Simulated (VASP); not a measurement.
Consider the following.

```
CELL_PARAMETERS angstrom
      0.00000     2.49457     2.49457
      2.49457     0.00000     2.49457
      2.49457     2.49457     0.00000
ATOMIC_POSITIONS crystal
  In 0.00000 0.00000 0.00000
  N  0.25000 0.25000 0.25000
```

These are PBEsol GGA, VASP's PBE PAW potentials (set 64) (plane waves; VASP) values and carry that method's errors. Settings: 600 eV cut-off, 12×12×12 Γ-centred mesh, first-order Methfessel-Paxton smearing of 0.10 eV, potentials In_d N.

Each relaxation starts from this cell; other phases were not tried.

Problem. The cell is relaxed at 2 GPa. What happens?

Solution. The volume per atom goes from 15.52 to 15.29 Å³ (-1.5 %), and the cell becomes a = b = c = 4.9645 Å, α = β = γ = 90.00°, space group F-43m.

Problem. The cell is relaxed at 10 GPa. What happens?

Solution. The volume per atom goes from 15.52 to 14.55 Å³ (-6.3 %), and the cell becomes a = b = c = 4.883 Å, α = β = γ = 90.00°, space group F-43m.

Failed runs are left out, and for metals the shear rows, which the mesh's noise covers.

The compound is InN in the zinc blende structure, a metastable form; wurtzite is the usual one.
